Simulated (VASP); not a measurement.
OSZICAR of a VASP run on CoSi2 (fluorite):

### OSZICAR
```
       N       E                     dE             d eps       ncg     rms          rms(c)
DAV:   1     0.722920238197E+02    0.72292E+02   -0.71217E+03   840   0.135E+03
DAV:   2    -0.161621615758E+02   -0.88454E+02   -0.82129E+02   848   0.260E+02
DAV:   3    -0.204238794110E+02   -0.42617E+01   -0.41307E+01  1100   0.649E+01
DAV:   4    -0.205219603175E+02   -0.98081E-01   -0.97915E-01  1012   0.939E+00
DAV:   5    -0.205249195254E+02   -0.29592E-02   -0.29576E-02  1120   0.166E+00    0.140E+01
DAV:   6    -0.239225852430E+02   -0.33977E+01   -0.38492E+01  1080   0.133E+02    0.172E+01
DAV:   7    -0.191870735694E+02    0.47355E+01   -0.16104E+01  1100   0.104E+02    0.334E+00
DAV:   8    -0.192258202717E+02   -0.38747E-01   -0.11665E+00  1012   0.893E+00    0.194E+00
DAV:   9    -0.191889332903E+02    0.36887E-01   -0.11914E-01  1076   0.735E+00    0.443E-01
DAV:  10    -0.191888778140E+02    0.55476E-04   -0.60653E-03  1052   0.869E-01    0.545E-02
DAV:  11    -0.191888640582E+02    0.13756E-04   -0.30034E-04  1260   0.282E-01    0.361E-02
DAV:  12    -0.191888749490E+02   -0.10891E-04   -0.32124E-05   932   0.680E-02    0.201E-02
DAV:  13    -0.191888752402E+02   -0.29125E-06   -0.18420E-06   812   0.115E-02
   1 F= -.19188875E+02 E0= -.19188750E+02  d E =-.191889E+02
       N       E                     dE             d eps       ncg     rms          rms(c)
DAV:   1    -0.191998140080E+02   -0.10939E-01   -0.12604E-01   948   0.721E+00    0.974E-01
DAV:   2    -0.192341793036E+02   -0.34365E-01   -0.35098E-01  1144   0.129E+01    0.177E+00
DAV:   3    -0.191891263443E+02    0.45053E-01   -0.18074E-01  1124   0.924E+00    0.184E-01
DAV:   4    -0.191888828777E+02    0.24347E-03   -0.27639E-03   864   0.523E-01    0.568E-02
DAV:   5    -0.191888532501E+02    0.29628E-04   -0.13337E-04  1288   0.204E-01    0.185E-02
DAV:   6    -0.191888509823E+02    0.22678E-05   -0.87376E-06  1208   0.337E-02    0.331E-03
DAV:   7    -0.191888510807E+02   -0.98361E-07   -0.40272E-07   516   0.112E-02
   2 F= -.19188851E+02 E0= -.19188746E+02  d E =0.241595E-04
       N       E                     dE             d eps       ncg     rms          rms(c)
DAV:   1    -0.191919541593E+02   -0.31032E-02   -0.32114E-02   952   0.363E+00    0.497E-01
DAV:   2    -0.192008110884E+02   -0.88569E-02   -0.90125E-02  1112   0.654E+00    0.884E-01
DAV:   3    -0.191891964470E+02    0.11615E-01   -0.46367E-02  1112   0.480E+00    0.855E-02
DAV:   4    -0.191891604529E+02    0.35994E-04   -0.82546E-04   856   0.235E-01    0.351E-02
DAV:   5    -0.191891472208E+02    0.13232E-04   -0.45281E-05  1188   0.133E-01    0.114E-02
DAV:   6    -0.191891469093E+02    0.31143E-06   -0.42994E-06   856   0.230E-02
   3 F= -.19189147E+02 E0= -.19189032E+02  d E =-.271669E-03
```

**Question.** Which electronic solver shows in the log?

**Answer.** It is blocked Davidson (ALGO = Normal, or the opening steps of other solvers). The INCAR had ALGO = Normal.

**Question.** How was spin treated?

**Answer.** Without spin polarisation: there is no mag entry.

**Question.** Can the final energy be trusted as converged?

**Answer.** The calculation finished and met its thresholds. It stopped with EDIFF = 1E-6, NELM = 100, NSW = 60 and EDIFFG = -0.02 after 3 ionic steps (PW91 GGA, plane waves, VASP's PBE PAW potentials (set 64)).

The compound is CoSi2 in the fluorite structure. This run relaxes it. Symmetry was kept, so distortions that lower it aren't found. The run is not spin-polarised, so no magnetic state was tried. The electron count is odd and the run is not spin-polarised, which forces a metal.
